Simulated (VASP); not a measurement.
OSZICAR of a VASP run on CsBr (CsCl type):

### OSZICAR
```
       N       E                     dE             d eps       ncg     rms          rms(c)
DAV:   1     0.569033888948E+02    0.56903E+02   -0.66779E+03   480   0.114E+03
DAV:   2    -0.387159233869E+02   -0.95619E+02   -0.89877E+02   748   0.185E+02
DAV:   3    -0.453091485189E+02   -0.65932E+01   -0.65759E+01   600   0.558E+01
DAV:   4    -0.453668294093E+02   -0.57681E-01   -0.57668E-01   544   0.618E+00
DAV:   5    -0.453672908531E+02   -0.46144E-03   -0.46138E-03   600   0.540E-01    0.169E+00
DAV:   6    -0.421393229815E+02    0.32280E+01   -0.56132E-01   528   0.661E+00    0.140E+00
DAV:   7    -0.410390090724E+02    0.11003E+01   -0.47978E-01   536   0.568E+00    0.533E-01
DAV:   8    -0.417686927151E+02   -0.72968E+00   -0.37138E-01   484   0.658E+00    0.450E-01
DAV:   9    -0.416810355389E+02    0.87657E-01   -0.15552E-01   480   0.483E+00    0.258E-01
DAV:  10    -0.417595437799E+02   -0.78508E-01   -0.16153E-01   480   0.465E+00    0.795E-02
DAV:  11    -0.417333401371E+02    0.26204E-01   -0.24979E-02   512   0.204E+00    0.615E-02
DAV:  12    -0.417434106021E+02   -0.10070E-01   -0.85319E-03   488   0.118E+00    0.458E-02
DAV:  13    -0.417416932427E+02    0.17174E-02   -0.30352E-04   568   0.218E-01    0.345E-02
DAV:  14    -0.417447818714E+02   -0.30886E-02   -0.14826E-03   488   0.497E-01    0.840E-03
DAV:  15    -0.417448318616E+02   -0.49990E-04   -0.67398E-05   552   0.112E-01    0.498E-03
DAV:  16    -0.417448462934E+02   -0.14432E-04   -0.30618E-06   548   0.233E-02    0.458E-03
DAV:  17    -0.417448280511E+02    0.18242E-04   -0.80734E-06   496   0.405E-02    0.187E-03
DAV:  18    -0.417448522460E+02   -0.24195E-04   -0.14813E-05   488   0.557E-02    0.103E-03
DAV:  19    -0.417448525752E+02   -0.32922E-06   -0.16333E-07   336   0.389E-03
   1 F= -.41744853E+02 E0= -.41744853E+02  d E =-.417449E+02
       N       E                     dE             d eps       ncg     rms          rms(c)
DAV:   1    -0.417503308280E+02   -0.54786E-02   -0.11805E-01   484   0.229E+00    0.347E-01
DAV:   2    -0.417464509670E+02    0.38799E-02   -0.56526E-03   492   0.540E-01    0.156E-01
DAV:   3    -0.417454918791E+02    0.95909E-03   -0.36955E-03   480   0.423E-01    0.548E-02
DAV:   4    -0.417454740805E+02    0.17799E-04   -0.38246E-04   484   0.220E-01    0.201E-02
DAV:   5    -0.417455179057E+02   -0.43825E-04   -0.20779E-04   488   0.191E-01    0.144E-02
DAV:   6    -0.417455070378E+02    0.10868E-04   -0.13802E-04   484   0.149E-01    0.541E-03
DAV:   7    -0.417455437602E+02   -0.36722E-04   -0.26542E-05   488   0.703E-02    0.122E-03
DAV:   8    -0.417455460529E+02   -0.22927E-05   -0.17786E-06   380   0.171E-02    0.579E-04
DAV:   9    -0.417455462052E+02   -0.15231E-06   -0.21915E-07   260   0.649E-03
   2 F= -.41745546E+02 E0= -.41745546E+02  d E =-.693630E-03
       N       E                     dE             d eps       ncg     rms          rms(c)
DAV:   1    -0.417472051009E+02   -0.16590E-02   -0.38325E-02   488   0.130E+00    0.197E-01
DAV:   2    -0.417459460277E+02    0.12591E-02   -0.18341E-03   500   0.307E-01    0.887E-02
DAV:   3    -0.417456334290E+02    0.31260E-03   -0.11973E-03   488   0.241E-01    0.309E-02
DAV:   4    -0.417456363650E+02   -0.29360E-05   -0.12568E-04   492   0.126E-01    0.114E-02
DAV:   5    -0.417456477593E+02   -0.11394E-04   -0.66763E-05   488   0.108E-01    0.822E-03
DAV:   6    -0.417456475532E+02    0.20609E-06   -0.42806E-05   488   0.823E-02    0.304E-03
DAV:   7    -0.417456586684E+02   -0.11115E-04   -0.79660E-06   488   0.385E-02    0.705E-04
DAV:   8    -0.417456594241E+02   -0.75572E-06   -0.56242E-07   356   0.959E-03
   3 F= -.41745659E+02 E0= -.41745659E+02  d E =-.806849E-03
```

Which electronic solver shows in the log?

It is blocked Davidson (ALGO = Normal, or the opening steps of other solvers). The INCAR had ALGO = Normal.

Can the final energy be trusted as converged?

The calculation finished and met its thresholds. It stopped with EDIFF = 1E-6, NELM = 100, NSW = 60 and EDIFFG = -0.01 after 3 ionic steps (r2SCAN+rVV10, plane waves, VASP's PBE PAW potentials (set 64)).

The compound is CsBr in the CsCl type structure. This run relaxes it. Symmetry was kept, so distortions that lower it aren't found.
